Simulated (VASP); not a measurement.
# The low-index faces of Os, part 5 of 5

Aim: compare the low-index faces of Os at one level of theory.

VASP 6.6.1; PBE; plane waves and PAW (Os).

So far. Step 5 (Potential and states of the slab, 8 atoms, face …): The vacuum level lies 5.29 eV above the Fermi level at the upper face; both faces agree, as the slab has next to no dipole. Step 6 (Surface relaxation, 12 atoms, face Os(10-10)): The run ended after 11 ionic steps, 0.205 eV below its first step, once the forces on the free atoms met EDIFFG = -0.03.

## 7. Vacuum level and density of states, 12 atoms, face Os(10-10)

The input, INCAR:

```
SYSTEM = Os
PREC = Normal
ENCUT = 320
EDIFF = 1E-06
NELM = 120
ISMEAR = 1
SIGMA = 0.15
LREAL = .FALSE.
ALGO = Fast
GGA = PE
NBANDS = 60
LASPH = .TRUE.
LORBIT = 11
LWAVE = .FALSE.
LCHARG = .TRUE.
KPAR = 4
IDIPOL = 3
LDIPOL = .TRUE.
DIPOL = 0.5 0.5 0.5
LVHAR = .TRUE.
LVACPOTAV = .TRUE.
NEDOS = 1500
```

The input, POSCAR:

```
Os
1.0
    2.7531832416      0.0000000000      0.0000000000
    0.0000000000      4.3468514569      0.0000000000
    0.0000000000      0.0000000000     27.7164086853
Os
12
Direct
    0.0000000000      0.0000000000      0.2750579893
    0.5000000000      0.0000000000      0.3562405443
    0.5000000000      0.5000000000      0.2988222771
    0.0000000000      0.0000000000      0.4429383191
    0.0000000000      0.5000000000      0.3848741864
    0.5000000000      0.0000000000      0.5284329617
    0.5000000000      0.5000000000      0.4715670383
    0.0000000000      0.0000000000      0.6151258136
    0.0000000000      0.5000000000      0.5570616809
    0.5000000000      0.0000000000      0.7011777229
    0.5000000000      0.5000000000      0.6437594557
    0.0000000000      0.5000000000      0.7249420107
```

The input, KPOINTS:

```
Automatic mesh
0
Gamma
11 7 1
0 0 0
```

Potentials, in the order of the species: Os (PBE family, release 64).

Launch:

```bash
mpirun -np 4 vasp_std
```

The program printed:

```text
[... set-up lines as in an earlier step ...]
 entering main loop
       N       E                     dE             d eps       ncg     rms          rms(c)
DAV:   1     0.518147141397E+03    0.51815E+03   -0.32771E+04  2920   0.962E+02
DAV:   2    -0.751022404451E+02   -0.59325E+03   -0.54902E+03  3340   0.372E+02
DAV:   3    -0.134384931183E+03   -0.59283E+02   -0.56091E+02  3852   0.941E+01
DAV:   4    -0.138161837493E+03   -0.37769E+01   -0.36589E+01  4168   0.218E+01
DAV:   5    -0.138325665290E+03   -0.16383E+00   -0.16065E+00  4400   0.380E+00    0.552E+01
RMM:   6    -0.132588051847E+03    0.57376E+01   -0.87447E+00  3038   0.122E+01    0.228E+01
RMM:   7    -0.200574293396E+03   -0.67986E+02   -0.13778E+02  5120   0.277E+01    0.515E+01
RMM:   8    -0.130969563503E+03    0.69605E+02   -0.37649E+01  4333   0.177E+01    0.832E+00
RMM:   9    -0.129880804758E+03    0.10888E+01   -0.10216E+01  4114   0.715E+00    0.341E+00
RMM:  10    -0.129773791835E+03    0.10701E+00   -0.13969E+00  3695   0.368E+00    0.209E+00
RMM:  11    -0.129813680533E+03   -0.39889E-01   -0.47674E-01  4495   0.171E+00    0.172E+00
RMM:  12    -0.129817745770E+03   -0.40652E-02   -0.55685E-02  3945   0.685E-01    0.155E+00
RMM:  13    -0.129814697626E+03    0.30481E-02   -0.29823E-02  3629   0.582E-01    0.120E+00
RMM:  14    -0.129803341389E+03    0.11356E-01   -0.27698E-02  3698   0.521E-01    0.641E-01
RMM:  15    -0.129799259310E+03    0.40821E-02   -0.78346E-03  4134   0.276E-01    0.502E-01
RMM:  16    -0.129796567787E+03    0.26915E-02   -0.37098E-03  4108   0.150E-01    0.374E-01
RMM:  17    -0.129794277704E+03    0.22901E-02   -0.29277E-03  4054   0.142E-01    0.202E-01
RMM:  18    -0.129793800262E+03    0.47744E-03   -0.13101E-03  4323   0.813E-02    0.125E-01
RMM:  19    -0.129793517825E+03    0.28244E-03   -0.11648E-03  4278   0.744E-02    0.292E-02
RMM:  20    -0.129793560870E+03   -0.43045E-04   -0.29380E-04  4341   0.403E-02    0.226E-02
RMM:  21    -0.129793580048E+03   -0.19178E-04   -0.64758E-05  4314   0.179E-02    0.235E-02
RMM:  22    -0.129793588972E+03   -0.89240E-05   -0.10128E-05  3370   0.976E-03    0.166E-02
RMM:  23    -0.129793602317E+03   -0.13345E-04   -0.92454E-06  3064   0.825E-03    0.581E-03
RMM:  24    -0.129793619534E+03   -0.17217E-04   -0.92920E-06  2987   0.683E-03    0.450E-03
RMM:  25    -0.129793625699E+03   -0.61652E-05   -0.13173E-06  2013   0.401E-03    0.560E-03
RMM:  26    -0.129793633898E+03   -0.81989E-05   -0.87116E-07  1991   0.316E-03    0.254E-03
RMM:  27    -0.129793642446E+03   -0.85480E-05   -0.82870E-07  2004   0.255E-03    0.168E-03
RMM:  28    -0.129793649114E+03   -0.66686E-05   -0.32913E-07  1739   0.182E-03    0.188E-03
RMM:  29    -0.129793655031E+03   -0.59169E-05   -0.28741E-07  1699   0.168E-03    0.819E-04
RMM:  30    -0.129793656828E+03   -0.17973E-05   -0.89392E-08  1197   0.113E-03    0.387E-04
RMM:  31    -0.129793658352E+03   -0.15232E-05   -0.76121E-08  1300   0.115E-03    0.548E-04
RMM:  32    -0.129793658809E+03   -0.45762E-06   -0.37446E-08   915   0.898E-04
 [... a notice as in an earlier step ...]

   1 F= -.12979366E+03 E0= -.12978868E+03  d E =-.149277E-01
```

It took 59 s on 4 MPI ranks of Intel Xeon 6975P-C (Granite Rapids), shared host; peak memory 1.1 GiB; 3.9 min of CPU time.

OUTCAR, selected parts (step 7):

```text
   NELECT =      96.0000    total number of electrons

 dipolmoment           0.000000      0.000000     -0.000000 electrons x Angstroem

 E-fermi :   2.3169

 k-point     1 :       0.0000    0.0000    0.0000
  band No.  band energies     occupation
    ...
     48       1.3210      2.00000
     49       1.3340      2.00000
     50       1.5064      2.00000
     51       1.5274      2.00000
     52       2.3041      1.14399
     53       2.3774      0.37535
     54       2.3999      0.20430
     55       2.7421     -0.00046
     56       3.3430     -0.00000
     57       3.4782     -0.00000
    ...

  Total       -8.2114330     -5.3242675     -1.3343959      0.0000000      0.0000000      0.0000000
  in kB      -39.6627356    -25.7171939     -6.4453784      0.0000000      0.0000000      0.0000000
  external PRESSURE =     -23.9417693 kB  Pullay stress =       0.0000000 kB

 POSITION                                       TOTAL-FORCE (eV/Angst)
 -----------------------------------------------------------------------------------
      0.00000      0.00000      7.62362         0.000000      0.000000     -0.002964
      1.37659      0.00000      9.87371         0.000000      0.000000     -0.001057
      1.37659      2.17343      8.28228         0.000000      0.000000      0.002797
      0.00000      0.00000     12.27666         0.000000      0.000000     -0.000639
      0.00000      2.17343     10.66733         0.000000      0.000000      0.000838
      1.37659      0.00000     14.64626         0.000000      0.000000     -0.003846
      1.37659      2.17343     13.07014         0.000000      0.000000      0.003846
      0.00000      0.00000     17.04908         0.000000      0.000000     -0.000838
      0.00000      2.17343     15.43975         0.000000      0.000000      0.000639
      1.37659      0.00000     19.43413         0.000000      0.000000     -0.002797
      1.37659      2.17343     17.84270         0.000000      0.000000      0.001057
      0.00000      2.17343     20.09279         0.000000      0.000000      0.002964
 -----------------------------------------------------------------------------------
    total drift:                                0.000000     -0.000000     -0.000000

  FREE ENERGIE OF THE ION-ELECTRON SYSTEM (eV)
  ---------------------------------------------------
  free  energy   TOTEN  =      -129.7936588093 eV

  energy  without entropy=     -129.7787311205  energy(sigma->0) =     -129.78868291

 vacuum level on the upper side and lower side of the slab         7.430         7.430

[... 8 parts as in an earlier step ...]

[... 9 further parts left out ...]
```

This step gave:

- electronic cycles: 32
- vacuum levels: 7.43, 7.43 eV
- work functions of the upper and lower face: 5.113, 5.113 eV

The planar average of the electrostatic potential oscillates, so the rows of the table below give means over windows of 2.36 Å about each position, cut where the curve ends. Its maxima inside the range that stand out by 2 % of the span (Å: eV): 9.1: -5.55, 11.4: -5.13, 13.9: -5.48, 16.3: -5.13, 18.6: -5.55. Its minima: 7.9: -13.9, 10.2: -13.3, 12.6: -13.3, 15.1: -13.3, 17.5: -13.3, 19.8: -13.9.

Zero at the Fermi level. The planar average of the electrostatic potential by height; means over each step:

height (Å), planar average of the electrostatic potential (eV) and a bar from the least value:
```
     1.18        5.1 ##############################
     3.54        5.1 ##############################
     5.90        3.3 ##########################
     8.26       -9.3 
    10.62       -9.2 
    12.98       -9.3 
    15.34       -9.2 
    17.70       -9.4 
    20.06       -7.9 ###
    22.42        4.7 #############################
    24.78        5.1 ##############################
    27.14        5.1 ##############################
```

Density of states in the PAW spheres, an atom over height of the layer and energy from the Fermi level.

Values in states/eV, 22 rows by 12 columns, each cell a mean:
```
1.05 0.97 0.82 0.63 0.70 0.59 0.59 0.70 0.63 0.82 0.97 1.05
1.65 1.06 0.81 0.66 0.64 0.83 0.83 0.64 0.66 0.81 1.06 1.65
0.71 0.69 0.58 0.61 0.57 0.51 0.51 0.57 0.61 0.58 0.69 0.71
1.01 0.91 0.57 0.63 0.60 0.55 0.55 0.60 0.63 0.57 0.91 1.01
1.10 0.82 0.74 0.69 0.76 0.77 0.77 0.76 0.69 0.74 0.82 1.10
1.52 1.13 0.87 0.72 0.84 0.92 0.92 0.84 0.72 0.87 1.13 1.52
1.41 1.10 0.91 1.17 1.33 1.25 1.25 1.33 1.17 0.91 1.10 1.41
1.42 1.22 0.92 1.31 1.43 1.26 1.26 1.43 1.31 0.92 1.22 1.42
1.47 1.45 1.22 1.54 1.33 1.42 1.42 1.33 1.54 1.22 1.45 1.47
1.17 1.34 1.19 1.37 1.18 1.26 1.26 1.18 1.37 1.19 1.34 1.17
0.91 1.13 1.46 1.21 1.33 1.36 1.36 1.33 1.21 1.46 1.13 0.91
0.92 0.96 0.78 0.69 0.75 0.57 0.57 0.75 0.69 0.78 0.96 0.92
1.34 1.43 1.03 1.06 1.09 1.10 1.10 1.09 1.06 1.03 1.43 1.34
0.74 0.88 1.07 1.02 1.00 1.08 1.08 1.00 1.02 1.07 0.88 0.74
0.49 0.69 0.95 0.81 0.82 0.85 0.85 0.82 0.81 0.95 0.69 0.49
0.61 0.82 1.01 0.96 1.00 1.12 1.12 1.00 0.96 1.01 0.82 0.61
0.73 0.80 0.89 0.73 0.70 0.66 0.66 0.70 0.73 0.89 0.80 0.73
0.72 0.93 1.20 0.99 0.91 0.96 0.96 0.91 0.99 1.20 0.93 0.72
0.50 0.70 1.15 1.06 0.99 1.00 1.00 0.99 1.06 1.15 0.70 0.50
0.42 0.55 0.88 0.78 0.69 0.62 0.62 0.69 0.78 0.88 0.55 0.42
0.27 0.35 0.62 0.64 0.74 0.78 0.78 0.74 0.64 0.62 0.35 0.27
0.09 0.11 0.14 0.15 0.18 0.18 0.18 0.18 0.15 0.14 0.11 0.09
```
Columns: height of the layer (Å) from 7.6 to 20.1 (not evenly spaced); rows upwards: energy from the Fermi level (eV) from -7.9 to 0.5.

Valence density in the ca plane at fractional y = 0.000, with atoms of Os within 0.2 Å of it. It is the smooth field of the valence electrons, not physical close to the nuclei.

Values in e/Å³, 5 rows by 16 columns, each cell a mean:
```
0.5 0.5 0.7 1.4 0.6 0.6 0.4 0.9 1.3 0.5 0.6 0.3 0.0 0.0 0.0 0.0
1.0 1.0 0.4 0.7 0.5 1.2 0.8 0.5 0.6 0.6 1.3 0.5 0.0 0.0 0.0 0.0
1.2 1.3 0.4 0.4 0.5 1.5 1.0 0.4 0.4 0.6 1.6 0.7 0.0 0.0 0.0 0.0
0.8 0.8 0.5 0.9 0.5 1.0 0.7 0.6 0.8 0.5 1.0 0.4 0.0 0.0 0.0 0.0
0.4 0.4 0.7 1.5 0.6 0.4 0.4 1.0 1.4 0.5 0.5 0.2 0.0 0.0 0.0 0.0
```
Columns run along c (16.0 Å, from fractional 0.33 to 0.91 of the cell), rows up along a (2.8 Å). Atoms in or near the plane, at fractional coordinates: Os at (0.36, 0.50), Os at (0.44, 0.00), Os at (0.53, 0.50), Os at (0.62, 0.00), Os at (0.70, 0.50).

The map of layer states is cut here 0.5 eV above the Fermi level, so it leaves out the states above that.

The vacuum level lies 5.11 eV above the Fermi level at the upper face; both faces agree, as the slab has next to no dipole.

The program found no field-free point at its default tolerance, but its printed level agrees with the flat part of the planar average.

On this mesh the fine structure of the density of states is sampling noise, and high empty states may be cut by the number of bands.

## 8. The faces side by side

This step: surfaces of a metal, PBE; plane waves and PAW (VASP 6.6.1).

This step runs nothing: it gathers the runs above.

Symmetric slabs, all atoms free. All faces:

| face | layers | area a surface atom (Å²) | work function (eV) | surface energy as cut (J/m²) | surface energy relaxed (J/m²) | change of the top spacing (%) |
| --- | --- | --- | --- | --- | --- | --- |
| Os(0001) | 8 | 6.564 | 5.292 | 3.1 | 2.996 | -3.82 |
| Os(10-10) | 12 | 11.97 | 5.113 | 3.579 | 3.442 | -17.13 |

Each surface energy is the slab's energy less its number of atoms times the bulk energy of -11.2442 eV, over twice the cell's area.

## 9. Outcome

* Os(0001): 3.00 J/m², 5.29 eV
* Os(10-10): 3.44 J/m², 5.11 eV

What this shows: The cheapest face is Os(0001) at 3.00 J/m², against 3.44 for Os(10-10). The work functions are 5.29 eV for Os(0001) and 5.11 eV for Os(10-10). The densest face has the highest work function, as the smoothing of the electron density over an open face lowers the surface dipole. The densest face is also the cheapest, since it cuts the fewest bonds an area. The top spacing changes by -3.8 % on Os(0001) and -17.1 % on Os(10-10). Of the two ends of the prism face, the one with the short outer spacing was run. One thickness was run for each face, and bulk and slab meshes don't match, which leaves some hundredths of a J/m². The cells are 1 × 1 and can't reconstruct. Spin-orbit coupling is left out, which matters for a heavy metal.

[Lines on the potential files, build, host, timing and source positions are cut from VASP's logs without a mark.]

[Logs are printed without paths, hosts, clocks, repeated set-up lines and the standing remarks that a program may print on its own settings, such as how far it seeks lower states.]

[Hosts, paths, dates, database ids (printed as entryN), source tags and the programs' standing remarks are cut or masked in the printed files.]

[Runs that stopped without an error message from VASP are left out.]

[In band tables of VASP the shares of atoms and orbitals are scaled to a sum of 1 inside the atoms' spheres.]
